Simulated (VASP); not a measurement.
Given:

```xyz
5
Lattice="5.1330 0.0000 0.0000 -2.5665 4.4453 0.0000 0.0000 0.0000 5.2165" Properties=species:S:1:pos:R:3 pbc="T T T"
K      0.0000     2.9635     4.0591
K      2.5665     1.4818     1.1575
Pt     0.0000     0.0000     2.6083
C      0.0000     0.0000     4.5836
C      0.0000     0.0000     0.6329
```

All values below come from r2SCAN meta-GGA, VASP's PBE PAW potentials (set 64) (plane waves; VASP). Run with 520 eV cut-off, 6×6×5 Γ-centred mesh, tetrahedra with Blöchl corrections, potentials K_sv Pt C.

Unless said otherwise, spin-orbit coupling is left out, though it shifts the bands of the heavy elements here.

**Question.** What does the run give for the energy per atom (σ→0), largest force, band gap (over mesh and band path) with the smallest direct gap where there is one?

**Answer.** 
```json
{
  "band gap (over mesh and band path)": "1.09 eV",
  "smallest direct gap (over mesh and band path)": "1.13 eV",
  "energy per atom (σ→0)": "-1627.3 kJ/mol of atoms",
  "largest_force": "0.343 eV/Å"
}
```

Total energies compare only between runs with the same potentials, cut-off and functional.

The structure comes from a computed database's K2PtC2 entry (P-3m1); how it stands against other phases isn't given here. It was relaxed first.
